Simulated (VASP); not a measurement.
Computed with PBE GGA with D3 dispersion (Becke-Johnson damping), VASP's PBE PAW potentials (set 64) (plane waves; VASP).

A VASP calculation is set up with these files.

KPOINTS:
```
Automatic mesh
0
Gamma
5 5 5
0 0 0
```

INCAR:
```
! general
SYSTEM = K2S
PREC   = Accurate
ENCUT  = 520
LREAL  = .FALSE.
LASPH  = .TRUE.

! electronic loop
EDIFF  = 1E-7
NELM   = 100
ALGO   = Normal

! smearing
ISMEAR = 0
SIGMA  = 0.05

! functional
GGA    = PE
IVDW   = 12

! ions
ISIF   = 2

! output
LWAVE  = .FALSE.
LCHARG = .FALSE.
```

POSCAR:
```
K2S
5.0792250
  0.0000000000   0.7071068441   0.7071068441
  0.7071068441   0.0000000000   0.7071068441
  0.7071068441   0.7071068441   0.0000000000
K S
2 1
direct
  0.2500000000   0.2500000000   0.2500000000
  0.7500000000   0.7500000000   0.7500000000
  0.0000000000   0.0000000000   0.0000000000
```

POTCAR, in this order: K_sv S (PBE.64 set). Program: vasp_std.

The run wrote:

File OSZICAR:
```
       N       E                     dE             d eps       ncg     rms          rms(c)
DAV:   1     0.161314868857E+03    0.16131E+03   -0.11509E+04   320   0.132E+03
DAV:   2     0.416857681636E+00   -0.16090E+03   -0.15954E+03   384   0.354E+02
DAV:   3    -0.104937302026E+02   -0.10911E+02   -0.10889E+02   608   0.720E+01
DAV:   4    -0.107439739767E+02   -0.25024E+00   -0.25021E+00   456   0.102E+01
DAV:   5    -0.107545366839E+02   -0.10563E-01   -0.10563E-01   544   0.133E+00    0.586E+00
DAV:   6    -0.939392273920E+01    0.13606E+01   -0.40003E+00   360   0.893E+00    0.530E+00
DAV:   7    -0.931243837904E+01    0.81484E-01   -0.11582E+00   400   0.414E+00    0.407E+00
DAV:   8    -0.932964667987E+01   -0.17208E-01   -0.21998E-01   376   0.226E+00    0.479E-01
DAV:   9    -0.932519817765E+01    0.44485E-02   -0.62102E-02   400   0.952E-01    0.394E-01
DAV:  10    -0.932964035451E+01   -0.44422E-02   -0.69909E-03   336   0.419E-01    0.961E-02
DAV:  11    -0.933011440836E+01   -0.47405E-03   -0.15502E-03   448   0.162E-01    0.336E-02
DAV:  12    -0.933029056015E+01   -0.17615E-03   -0.53711E-04   352   0.950E-02    0.458E-02
DAV:  13    -0.933028632791E+01    0.42322E-05   -0.31990E-05   496   0.216E-02    0.191E-02
DAV:  14    -0.933028667864E+01   -0.35073E-06   -0.63539E-06   344   0.105E-02    0.382E-03
DAV:  15    -0.933028665460E+01    0.24035E-07   -0.11324E-07   392   0.223E-03
   1 F= -.10034181E+02 E0= -.10034181E+02  d E =-.733640E-11
```

File OUTCAR:
```
------------------------ aborting loop because EDIFF is reached ----------------------------------------
 Edisp (eV)   -0.70389
  FORCE on cell =-STRESS in cart. coord.  units (eV):
  Direction    XX          YY          ZZ          XY          YZ          ZX
  --------------------------------------------------------------------------------------
  Total       0.88917     0.88917     0.88917    -0.00000     0.00000     0.00000
  in kB      15.37508    15.37508    15.37508    -0.00000     0.00000     0.00000
  external pressure =       15.38 kB  Pullay stress =        0.00 kB
  volume of cell :       92.66
      direct lattice vectors                 reciprocal lattice vectors
     0.000000000  3.591554760  3.591554760    -0.139215474  0.139215474  0.139215474
     3.591554760  0.000000000  3.591554760     0.139215474 -0.139215474  0.139215474
     3.591554760  3.591554760  0.000000000     0.139215474  0.139215474 -0.139215474
  FREE ENERGIE OF THE ION-ELECTRON SYSTEM (eV)
  ---------------------------------------------------
  free  energy   TOTEN  =       -10.0341810912 eV

  energy  without entropy=      -10.0341810911  energy(sigma->0) =      -10.03418109
```
(Selected blocks of OUTCAR.)

The compound is K2S in the antifluorite structure. This cell is one point of a volume scan, at 0.94 of the reference volume.
